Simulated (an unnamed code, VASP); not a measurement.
# InGaSbAs: VASP beside the unnamed code, part 2 of 2

Wanted: the spread between two codes on one cell, functional and k mesh. The cell is generated by rule, not measured, and may not be a known phase. The cell is taken from a series of runs on this material, whose earlier steps may have relaxed, scaled, displaced or heated it; both programs get it as it stands.

VASP 6.6.1 and the unnamed code.

So far: The starting structure; VASP: relaxation of cell and atoms, LDA.

The structure was built from a prototype and need not be the compound's stable phase.

**3. The unnamed code: relaxation of cell and atoms, LDA**

Level of this step: the unnamed code beside VASP: Kohn-Sham DFT, plane waves, LDA (unnamed code).

The unnamed code runs on its PAW soft_1 files.

The same cell, functional (in two slightly different forms), mesh and smearing now go to the unnamed code, which takes its cutoff from its data sets.

Contents of input.yaml:

```yaml
crystal:
  lattice:
    - [4.2734417938, 0.0, 0.0]
    - [0.0, 4.2643293607, 0.0]
    - [0.0, 0.0, 24.1554140036]
  atoms:
    - { symbol: In, position: [0.0, 0.0, 0.0052576108] }
    - { symbol: As, position: [0.5, 0.0, 0.0673214449] }
    - { symbol: In, position: [0.5, 0.5, 0.1298872339] }
    - { symbol: As, position: [0.0, 0.5, 0.1919349748] }
    - { symbol: In, position: [0.0, 0.0, 0.2543320593] }
    - { symbol: As, position: [0.5, 0.0, 0.3164384392] }
    - { symbol: In, position: [0.5, 0.5, 0.3787228292] }
    - { symbol: As, position: [0.0, 0.5, 0.4414124346] }
    - { symbol: Ga, position: [0.0, 0.0, 0.4952433841] }
    - { symbol: Sb, position: [0.5, 0.0, 0.5577635583] }
    - { symbol: Ga, position: [0.5, 0.5, 0.6203282473] }
    - { symbol: Sb, position: [0.0, 0.5, 0.6829509935] }
    - { symbol: Ga, position: [0.0, 0.0, 0.7457187883] }
    - { symbol: Sb, position: [0.5, 0.0, 0.808271918] }
    - { symbol: Ga, position: [0.5, 0.5, 0.8712020557] }
    - { symbol: Sb, position: [0.0, 0.5, 0.933214028] }
kpoints:
  mp_grid: { grid: [8, 8, 2] }
hamiltonian:
  xc: lda
  pseudopotentials: { kind: paw, paw: { folder: soft_1 }, xc_functional: pbe }
scf:
  occupations: { method: gaussian, width: 0.02 }
output:
  forces: true
  stress: true
  eigenvalues: true
relax:
  adjacent_minimum: "off"
  f_tol: 0.001
  max_steps: 60
  cell: { stress_tol: 0.01 }
```

Launch:

```console
$ dft run input.yaml --threads 8 --pin off --max-ram 20480MiB --backend cpu --events-out ev --progress --plain --runs-dir out
```

Numbers of over 12 decimals in the logs are rounded to 6 here.

What it wrote:

```text
Engine: dft, aarch64-unknown-linux-gnu
Pseudopotentials: kind: paw
Pseudopotential: In, paw, valence charge 13, recommended cutoff 420 eV (normal), soft_1/In.paw
Pseudopotential: As, paw, valence charge 15, recommended cutoff 420 eV (normal), soft_1/As.paw
Pseudopotential: Ga, paw, valence charge 13, recommended cutoff 420 eV (normal), soft_1/Ga.paw
Pseudopotential: Sb, paw, valence charge 15, recommended cutoff 420 eV (normal), soft_1/Sb.paw
Functional definition: SPW92
  exchange = slater_x
  correlation = pw_c
Crystal: 16 atoms, lattice volume = 440.193 Å³
Basis set: ecut = 420 eV, 8553 PW (Γ)
Bands: 135, of which v1, the nominal top of the filled ones, is band 112 counted from 1 (111 counted from 0)
Symmetry: 4 space group operations
Space group: Pmm2 (ITA 25), of the structure as read, at distance tolerance 7.6e-5 Å
k-points: 50 of 128
Non-local potential: In, projectors of the file, l = 0: 2, l = 1: 2, l = 2: 2, l = 3: 1
Non-local potential: As, projectors of the file, l = 0: 2, l = 1: 2, l = 2: 3, l = 3: 1
Non-local potential: Ga, projectors of the file, l = 0: 2, l = 1: 2, l = 2: 3, l = 3: 1
Non-local potential: Sb, projectors of the file, l = 0: 2, l = 1: 2, l = 2: 2, l = 3: 1
PAW form: soft (Blöchl's): semilocal exchange-correlation on the pseudo side does not see the compensation charge
PAW frozen core: In, regenerated for the run's functional, and the local potential with it (the file was generated under x = pbe(κ = 0.804, μ = 0.219515), c = pbe(β = 0.066725))
PAW frozen core: As, regenerated for the run's functional, and the local potential with it (the file was generated under x = pbe(κ = 0.804, μ = 0.219515), c = pbe(β = 0.066725))
PAW frozen core: Ga, regenerated for the run's functional, and the local potential with it (the file was generated under x = pbe(κ = 0.804, μ = 0.219515), c = pbe(β = 0.066725))
PAW frozen core: Sb, regenerated for the run's functional, and the local potential with it (the file was generated under x = pbe(κ = 0.804, μ = 0.219515), c = pbe(β = 0.066725))
PAW one-centre angular grid: In, 590 points (default); XC on 64 Gauss nodes
PAW one-centre angular grid: As, 590 points (default); XC on 64 Gauss nodes
PAW one-centre angular grid: Ga, 590 points (default); XC on 64 Gauss nodes
PAW one-centre angular grid: Sb, 590 points (default); XC on 64 Gauss nodes
Initial density: superposition of atomic densities (chi_scale 0.1, normalization cell, long waves 17 % of neutral atoms (reshape's long-wave potential 1.17 eV rms, cloud 2.81 Å wide))
Initial wavefunctions: pseudopotential atomic-orbital guess
Functional: x = slater, c = lda
SCF iter   1: F=—  HF=-81099.673914 eV  |F-HF|=—  |Δ(HF+E_count)|=         —  Δρ=2.98e-2  dr2=2.39e1  ethr=3.10e-3  ⟨swp⟩=6.1  Hψ=28087  notcnv=0  defer=103
preconditioner: auto → Resta (q_TF=auto, 2.438 Å⁻¹)  ε∞=3.3  [insulator: Δε(μ)=0.031 eV  Ē_g=13.874 eV  σ=0.020 eV  W_gap=0.52  n_scr=114 (ndim 8)  ℏωp=21.2 eV  f_vac=0.005  D(μ)=3.78/eV (n_scr^D=8)  ε∞_Penn≈3.3]
SCF iter   2: F=—  HF=-81097.967774 eV  |F-HF|=—  |Δ(HF+E_count)|=    1.71e0  Δρ=1.74e-2  dr2=1.51e0  ethr=3.10e-3  ⟨swp⟩=2.0  Hψ=8135  notcnv=0  defer=802
SCF iter   3: F=—  HF=-81097.653104 eV  |F-HF|=—  |Δ(HF+E_count)|=   3.15e-1  Δρ=6.16e-3  dr2=3.70e-1  ethr=6.75e-4  ⟨swp⟩=2.0  Hψ=8140  notcnv=0  defer=809
SCF iter   4: F=—  HF=-81097.590073 eV  |F-HF|=—  |Δ(HF+E_count)|=   6.30e-2  Δρ=1.45e-3  dr2=1.69e-2  ethr=1.65e-4  ⟨swp⟩=2.9  Hψ=7840  notcnv=0  defer=809
SCF iter   5: F=—  HF=-81097.591512 eV  |F-HF|=—  |Δ(HF+E_count)|=   1.44e-3  Δρ=8.53e-4  dr2=3.72e-3  ethr=7.56e-6  ⟨swp⟩=2.2  Hψ=11930  notcnv=0  defer=809
SCF iter   6: F=—  HF=-81097.589072 eV  |F-HF|=—  |Δ(HF+E_count)|=   2.44e-3  Δρ=2.08e-4  dr2=1.79e-4  ethr=1.66e-6  ⟨swp⟩=2.1  Hψ=11456  notcnv=0  defer=807
SCF iter   7: F=—  HF=-81097.589040 eV  |F-HF|=—  |Δ(HF+E_count)|=   3.23e-5  Δρ=6.52e-5  dr2=2.24e-5  ethr=7.99e-8  ⟨swp⟩=2.0  Hψ=11043  notcnv=0  defer=807
SCF iter   8: F=—  HF=-81097.589100 eV  |F-HF|=—  |Δ(HF+E_count)|=   6.05e-5  Δρ=2.36e-5  dr2=2.48e-6  ethr=1.00e-8  ⟨swp⟩=2.0  Hψ=11520  notcnv=0  defer=807
SCF iter   9: F=—  HF=-81097.589101 eV  |F-HF|=—  |Δ(HF+E_count)|=   9.83e-7  Δρ=6.16e-6  dr2=1.69e-7  ethr=1.11e-9  ⟨swp⟩=2.0  Hψ=11043  notcnv=0  defer=807
SCF iter  10: F=-81097.589101 eV  HF=-81097.589101 eV  |F-HF|=4.71e-9  |Δ(HF+E_count)|=   6.13e-8  Δρ=1.39e-6  dr2=7.35e-9  ethr=4.46e-11  ⟨swp⟩=12.2  Hψ=37333  notcnv=0
SCF 1 converged in 10 iterations: F = -81097.589101 eV  dr2 = 7.35e-9
  greatest PAW one-centre occupation: 0.999 electrons in one spin orbital (limit 2), on the As atom at site 7 (counted from 0), in its partial waves of l = 2
[...]
E_band       = -2323.427003
  E_kinetic    = 2385.556538
  E_local      = -27465.787406  (includes V_loc(G=0)·N_el)
  E_nonlocal   = 974.504838
  E_hartree    = 13853.112371
  E_xc         = -1495.799701
  E_vxc        = -1249.648345  (∫ρ·V_xc dr)
  E_paw        = -49254.004321  (= ΣΔE_a)
  E_vpaw       = -4674.277220  (= ΣTr[D̂ρ^β])
  E_aug_tail   = -0.000098  (compensation charges beyond the density's cutoff)
  E_ewald      = -20113.759474
  E_core_change = 18.588224  (= ΣΔE_core)
  E_smearing   = -0.000072  (= −TS)
  E_closure    = 0.000000  (closes the sum)
  Σ components = -81097.589101   (vs F -81097.589101, Δ=0.00e0)
--- Forces (eV/Å), atoms counted from 1 ---
  atom   1  In    -0.00000000     0.00000000    -0.00008352
  atom   2  As    -0.00000000     0.00000000    -0.00004062
  atom   3  In     0.00000000    -0.00000000     0.00001448
  atom   4  As     0.00000000    -0.00000000     0.00000946
  atom   5  In    -0.00000000     0.00000000    -0.00000420
  atom   6  As     0.00000000    -0.00000000     0.00001592
  atom   7  In    -0.00000000     0.00000000    -0.00000116
  atom   8  As    -0.00000000     0.00000000    -0.00004610
  atom   9  Ga     0.00000000    -0.00000000     0.00003665
  atom  10  Sb     0.00000000    -0.00000000     0.00002878
  atom  11  Ga    -0.00000000     0.00000000    -0.00003408
  atom  12  Sb     0.00000000    -0.00000000     0.00001695
  atom  13  Ga    -0.00000000     0.00000000    -0.00002523
  atom  14  Sb     0.00000000    -0.00000000     0.00002480
  atom  15  Ga     0.00000000    -0.00000000     0.00001470
  atom  16  Sb     0.00000000    -0.00000000     0.00007865
  max |Σ_I F_I| component: 5.48e-6 eV/Å
--- Stress (GPa, compression-positive) ---
        0.000059       0.000000       0.000000
        0.000000      -0.000022      -0.000000
        0.000000      -0.000000       0.000003
  P = ⅓ Tr σ = 0.0000 GPa (0.000 kbar)
--- Band table (eV; the first three rows and the last of 50) ---
  k-point 0: bands = [... 108 lower, 7.1554, 7.5044, 7.6975, 7.7815, 7.9161, 8.7208, 8.7686, 8.9189, ... 19 higher]
  k-point 1: bands = [... 108 lower, 7.3616, 7.3850, 7.7040, 7.8697, 8.4534, 8.5488, 8.7263, 8.8897, ... 19 higher]
  k-point 2: bands = [... 108 lower, 7.1637, 7.2160, 7.4043, 7.7173, 8.6676, 8.9775, 9.1040, 9.1610, ... 19 higher]
  k-point 49: bands = [... 108 lower, 5.1071, 5.1242, 5.1300, 5.1515, 9.0905, 9.1390, 9.1798, 9.2437, ... 19 higher]
--- Relaxed structure (3 steps of the walk, 3 accepted, 1 SCFs on fresh bases) ---
  F+E_penalty+E_count = -81097.58910115 eV   max|allowed force component| = 8.386e-5 eV/Å   (the final SCF, on the basis selected at the relaxed cell)
  cell:  # Å, volume = 440.1884 Å³
    - [4.273483, 0, 0]
    - [0, 4.264349, 0]
    - [0, 0, 24.154825]
  atoms:
    - { symbol: In, position: [0.0, 0, 0.00525661] }
    - { symbol: As, position: [0.500000, 0, 0.067320] }
    - { symbol: In, position: [0.500000, 0.500000, 0.129888] }
    - { symbol: As, position: [0.0, 0.500000, 0.191934] }
    - { symbol: In, position: [0, 0, 0.254334] }
    - { symbol: As, position: [0.500000, 0, 0.316438] }
    - { symbol: In, position: [0.500000, 0.500000, 0.378726] }
    - { symbol: As, position: [0.0, 0.500000, 0.441415] }
    - { symbol: Ga, position: [0.0, 0, 0.495244] }
    - { symbol: Sb, position: [0.500000, 0, 0.557758] }
    - { symbol: Ga, position: [0.500000, 0.500000, 0.620330] }
    - { symbol: Sb, position: [0.0, 0.500000, 0.682947] }
    - { symbol: Ga, position: [0.0, 0, 0.745722] }
    - { symbol: Sb, position: [0.500000, 0, 0.808268] }
    - { symbol: Ga, position: [0.500000, 0.500000, 0.871207] }
    - { symbol: Sb, position: [0, 0.500000, 0.933213] }
```

It took 3.3 min on 8 threads of Arm Neoverse V2, shared host; peak memory 3.9 GiB.

**4. Comparison**

Known differences besides the potentials themselves: the data sets hold 224 valence electrons in the unnamed code (on its PAW soft_1 files) and 144 in VASP; the cutoff is 420 eV in the unnamed code and 500 eV in VASP; VASP's log shows a relativistic correction to its local exchange, the unnamed code's none. Total energies have different zeros and are not compared.

Compared:

```tsv
quantity	unnamed code	VASP	difference
volume (Å³)	440.19	441.31	-0.25 %
edge a after relaxation, in the typed setting (Å)	4.274	4.277	-0.08 %
edge b after relaxation, in the typed setting (Å)	4.264	4.268	-0.09 %
edge c after relaxation, in the typed setting (Å)	24.155	24.175	-0.09 %
```

**5. Outcome**

```yaml
difference_in_volume_relaxation_of_cell_and_atoms_lda: -0.25 %
```

**Reading.** The difference in volume is -0.25 % (relaxation of cell and atoms, LDA), within the 1.2 % picked in this series as the mark of a large difference, as far as the stopping tolerances let one tell. The data sets hold unlike numbers of valence electrons (224 in the unnamed code and 144 in VASP), so part of the differences may come from the potentials. How closely two codes agree says nothing of how well the functional describes the real material.

[Lines on the potential files, build, host, timing and source positions are cut from VASP's logs without a mark.]

[Logs are printed without paths, hosts, clocks, repeated set-up lines and the standing remarks that a program may print on its own settings, such as how far it seeks lower states.]

[Hosts, paths, dates, database ids (printed as entryN), source tags and the programs' standing remarks are cut or masked in the printed files.]

[VASP runs that did not converge can be left out without a line of their own.]
